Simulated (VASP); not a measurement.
# BeAgBr3 (Pm-3m) in VASP: further runs

Runs on BeAgBr3. Level: PBE. Tasks: single point, relaxation of cell and atoms.

Program: VASP 6.6.1. These are calculated values, not measurements. Logs are shortened: lines on timing, memory, paths and dates and some standing lists are left out, and cuts for length are marked.

**1. The cell of the first run**

Symmetry: Pm-3m, No. 221, cubic system. The conventional cell has a = 4.901 Å, b = 4.901 Å, c = 4.901 Å, α = 90.00°, β = 90.00°, γ = 90.00°. Ag (site symmetry m-3m) has 12 Br at 3.47 Å and 8 Be at 4.24 Å within 4.6 Å. Within 3.2 Å of Be (site symmetry m-3m) lie 6 Br at 2.45 Å. Br (site symmetry 4/mmm) has 2 Be at 2.45 Å within 3.2 Å.

**2. Single point, PBE**

INCAR reads:

```
  ALGO = Normal
  EDIFF = 1E-6
  ENCUT = 520
  GGA = PE
  ISIF = 2
  ISMEAR = 0
  LASPH = T
  LCHARG = F
  LREAL = F
  LWAVE = F
  NBANDS = 25
  NELM = 100
  PREC = Accurate
  SIGMA = 0.02
```

KPOINTS reads:

```
k-points
0
Gamma
  6 6 6
```

POSCAR reads:

```
BeAgBr3
1.0
    4.9006647795      0.0000000000      0.0000000000
    0.0000000000      4.9006647795      0.0000000000
    0.0000000000      0.0000000000      4.9006647795
Ag Be Br
1 1 3
Direct
    0.0000000000      0.0000000000      0.0000000000
    0.5000000000      0.5000000000      0.5000000000
    0.5000000000      0.5000000000      0.0000000000
    0.5000000000      0.0000000000      0.5000000000
    0.0000000000      0.5000000000      0.5000000000
```

Potentials or basis: VASP PAW PBE potentials, release 64 (Ag, Be, Br).

Command:

```
cat potpaw_PBE.64/Ag/POTCAR potpaw_PBE.64/Be/POTCAR potpaw_PBE.64/Br/POTCAR > POTCAR
mpirun -np 1 vasp_std > vasp.out
```

OUTCAR:

```text
EDIFF = 1E-6
   ENCUT = 520
   GGA = PE
   ISIF = 2
   ISMEAR = 0
   LASPH = T
   LREAL = F
   NELM = 100
   PREC = Accurate

 ion  position               nearest neighbor table
   1  0.000  0.000  0.000-
   2  0.500  0.500  0.500-   3 2.45   4 2.45   5 2.45   3 2.45   4 2.45   5 2.45
   3  0.500  0.500  0.000-   2 2.45   2 2.45
   4  0.500  0.000  0.500-   2 2.45   2 2.45
   5  0.000  0.500  0.500-   2 2.45   2 2.45

  LATTYP: Found a simple cubic cell.
 ALAT       =     4.9006647795

  Lattice vectors:

 A1 = (   4.9006647795,   0.0000000000,   0.0000000000)
 A2 = (   0.0000000000,   4.9006647795,   0.0000000000)
 A3 = (   0.0000000000,   0.0000000000,   4.9006647795)

Analysis of symmetry for initial positions (statically):
=====================================================================
 Subroutine PRICEL returns:
 Original cell was already a primitive cell.

 Routine SETGRP: Setting up the symmetry group for a
 simple cubic supercell.

 Subroutine GETGRP returns: Found 48 space group operations
 (whereof 48 operations were pure point group operations)
 out of a pool of 48 trial point group operations.

The static configuration has the point symmetry O_h .

Analysis of symmetry for dynamics (positions and initial velocities):
=====================================================================
 Subroutine PRICEL returns:
 Original cell was already a primitive cell.

 Routine SETGRP: Setting up the symmetry group for a
 simple cubic supercell.

 Subroutine GETGRP returns: Found 48 space group operations
 (whereof 48 operations were pure point group operations)
 out of a pool of 48 trial point group operations.

The dynamic configuration has the point symmetry O_h .

 Subroutine INISYM returns: Found 48 space group operations
 (whereof 48 operations are pure point group operations),
 and found     1 'primitive' translations

----------------------------------------------------------------------------------------

                                     Primitive cell

  volume of cell :     117.6969

  direct lattice vectors                    reciprocal lattice vectors
     4.900664779  0.000000000  0.000000000     0.204053949  0.000000000  0.000000000
     0.000000000  4.900664779  0.000000000     0.000000000  0.204053949  0.000000000
[... 85 lines left out ...]
   NELM   =    100;   NELMIN=  2; NELMDL= -5     # of ELM steps
   EDIFF  = 0.1E-05   stopping-criterion for ELM
   LREAL  =      F    real-space projection
   EDIFFG = 0.1E-04   stopping-criterion for IOM
   NSW    =      0    number of steps for IOM
   IBRION =     -1    ionic relax: 0-MD 1-quasi-New 2-CG
   NFREE  =      0    steps in history (QN), initial steepest desc. (CG)
   ISIF   =      2    stress and relaxation
   ISYM   =      2    0-nonsym 1-usesym 2-fastsym
   POTIM  = 0.5000    time-step for ionic-motion
   TEBEG  =    0.0;   TEEND  =   0.0 temperature during run
   PSTRESS=    0.0 pullay stress
   NELECT =      34.0000    total number of electrons
   NUPDOWN=      -1.0000    fix difference up-down
   EMIN   =  10.00;   EMAX   =-10.00  energy-range for DOS
   EFERMI =   0.00;   METHOD = LEGACY
   ISMEAR =     0;   SIGMA  =   0.02  broadening in eV -4-tet -1-fermi 0-gaus
   EFERMI_NEDOS =   21; number of points for ismear=-14 and -15
   IALGO  =     38    algorithm
   IMIX   =      4    mixing-type and parameters
     AMIX     =   0.40;   BMIX     =  1.00
     AMIX_MAG =   1.60;   BMIX_MAG =  1.00
  volume/ion in A,a.u.               =      23.54       158.85
  Fermi-wavevector in a.u.,A,eV,Ry     =   1.082213  2.045086 15.934943  1.171185
  Thomas-Fermi vector in A             =   2.218249
   LORBIT       =      0    0 simple, 1 ext, 2 COOP (PROOUT), +10 PAW based schemes
   GGA     = PE    functional components
   LHFCALC =     F    Hartree Fock is set to
   AEXX    =    0.0000 exact exchange contribution
   IVDW    =     0    specifies the selected vdW correction
   LEPSILON=     F    determine dielectric tensor
   LRPA    =     F    only Hartree local field effects (RPA)
 non-spin polarized calculation
 Gauss-broadening in eV      SIGMA  =   0.02
  energy-cutoff  :      520.00
  volume of cell :      117.70
 maximum number of plane-waves:      3191
   NGX = 19   NGY = 19   NGZ = 19

 number of electron      34.0000001 magnetization

 Free energy of the ion-electron system (eV)
  ---------------------------------------------------
  ext. energy  EPLUGINS =         0.00000000
  ---------------------------------------------------
  free energy    TOTEN  =       -12.58957838 eV

  energy without entropy =      -12.58957838  energy(sigma->0) =      -12.58957838

 E-fermi :   2.4154     XC(G=0):  -9.2049

 val. band max:        2.3025405675   @ k =   0.5000   0.5000   0.0000
 cond. band min:       2.6348280944   @ k =   0.0000   0.0000   0.0000
 fundamental gap:      0.3322875269
 Fermi energy:         2.4154079866

 k-point     1 :       0.0000    0.0000    0.0000
  band No.  band energies     occupation
      1     -12.7214      2.00000
      2     -11.2975      2.00000
      3     -11.2975      2.00000
      4      -2.3664      2.00000
      5      -2.3664      2.00000
      6      -2.3664      2.00000
[... 549 lines left out ...]
     24      10.6960      0.00000
     25      10.9292      0.00000

------------------------ aborting loop because EDIFF is reached ----------------------------------------

  FORCE on cell =-STRESS in cart. coord.  units (eV):
  Direction    XX          YY          ZZ          XY          YZ          ZX
  --------------------------------------------------------------------------------------
  -------------------------------------------------------------------------------------
  Total        0.0180312      0.0180312      0.0180312      0.0000000     -0.0000000      0.0000000
  in kB        0.2454536      0.2454536      0.2454536      0.0000000     -0.0000000      0.0000000
  external PRESSURE =       0.2454536 kB  Pullay stress =       0.0000000 kB

 VOLUME and BASIS-vectors are now :
 -----------------------------------------------------------------------------
  energy-cutoff  :      520.00
  volume of cell :      117.70
      direct lattice vectors                 reciprocal lattice vectors
     4.900664779  0.000000000  0.000000000     0.204053949  0.000000000  0.000000000
     0.000000000  4.900664779  0.000000000     0.000000000  0.204053949  0.000000000
     0.000000000  0.000000000  4.900664779     0.000000000  0.000000000  0.204053949

 POSITION                                       TOTAL-FORCE (eV/Angst)
 -----------------------------------------------------------------------------------
      0.00000      0.00000      0.00000         0.000000      0.000000      0.000000
      2.45033      2.45033      2.45033         0.000000      0.000000      0.000000
      2.45033      2.45033      0.00000         0.000000      0.000000      0.000000
      2.45033      0.00000      2.45033         0.000000      0.000000      0.000000
      0.00000      2.45033      2.45033         0.000000      0.000000      0.000000
 -----------------------------------------------------------------------------------
    total drift:                                0.000000      0.000000      0.000000

  FREE ENERGIE OF THE ION-ELECTRON SYSTEM (eV)
  ---------------------------------------------------
  free  energy   TOTEN  =       -12.5895783809 eV

  energy  without entropy=      -12.5895783809  energy(sigma->0) =      -12.58957838
```

Run time: 37 s. Hardware: 1 thread of Intel Xeon Platinum 8375C at 2.90GHz (Ice Lake), shared host; peak memory 0.23 GiB.

What came out:

| Item | Value |
| --- | --- |
| Free energy | -12.5896 eV |
| Pressure | 0.0 GPa |
| Band gap on the k mesh | 0.33 eV, indirect (least direct gap 0.96 eV) |

A k mesh can miss the band edges.

**3. Relaxation of cell and atoms, PBE**

INCAR reads:

```
PREC = Accurate
ENCUT = 600
EDIFF = 1E-6
ISMEAR = 0
SIGMA = 0.02
LREAL = F
LASPH = T
NELM = 100
ALGO = Normal
ISIF = 3
LWAVE = F
LCHARG = F
GGA = PE
IBRION = 2
NSW = 100
EDIFFG = -0.003
```

KPOINTS reads:

```
Automatic mesh
0
Gamma
  6 6 6
```

POSCAR is that of step 2.

Potentials or basis: VASP PAW PBE potentials, release 64 (Ag, Be, Br).

Command:

```
cat potpaw_PBE.64/Ag/POTCAR potpaw_PBE.64/Be/POTCAR potpaw_PBE.64/Br/POTCAR > POTCAR
mpirun -np 1 vasp_std > vasp.out
```

Run time: 57 s. Hardware: 1 thread of Intel Xeon Platinum 8375C at 2.90GHz (Ice Lake), shared host; peak memory 0.28 GiB.

Results (log left out):

```yaml
Free_energy: -12.5891 eV
Relaxed_volume: 23.55 Å³/atom
Relaxed_cell: a = 4.902 Å, b = 4.902 Å, c = 4.902 Å, α = 90.00°, β = 90.00°, γ = 90.00°
Space_group_after_relaxing_to_0.05_Å: Pm-3m (No. 221)
Energy_gained_by_relaxing: 0.0 meV/atom
Ionic_steps: 2
Pressure_after_relaxing: 0.0 GPa
Band_gap_on_the_k_mesh: 0.33 eV, indirect (least direct gap 0.96 eV)
```

Final structure:
```yaml
crystal:
  lattice:
    - [4.90166, 0.00000, 0.00000]
    - [0.00000, 4.90166, 0.00000]
    - [0.00000, 0.00000, 4.90166]
  atoms:
    - { symbol: Ag, position: [0.00000, 0.00000, 0.00000] }
    - { symbol: Be, position: [0.50000, 0.50000, 0.50000] }
    - { symbol: Br, position: [0.50000, 0.50000, 0.00000] }
    - { symbol: Br, position: [0.50000, 0.00000, 0.50000] }
    - { symbol: Br, position: [0.00000, 0.50000, 0.50000] }
```

Levels at points of the mesh, in eV from the valence-band top:
| k point | band 15 | band 16 | band 17 | band 18 | band 19 | band 20 |
| --- | --- | --- | --- | --- | --- | --- |
| (0.00, 0.00, 0.00) | -0.93 | -0.93 | -0.93 | 0.33 | 1.44 | 7.30 |
| (0.50, 0.00, 0.00) | -1.10 | -0.73 | -0.73 | 2.62 | 3.75 | 5.01 |
| (0.50, 0.50, 0.00) | -1.29 | -1.14 | 0.00 | 2.76 | 4.37 | 4.37 |
| (0.50, 0.50, 0.50) | -0.07 | -0.07 | -0.07 | 0.89 | 3.84 | 3.84 |

A k mesh can miss the band edges.
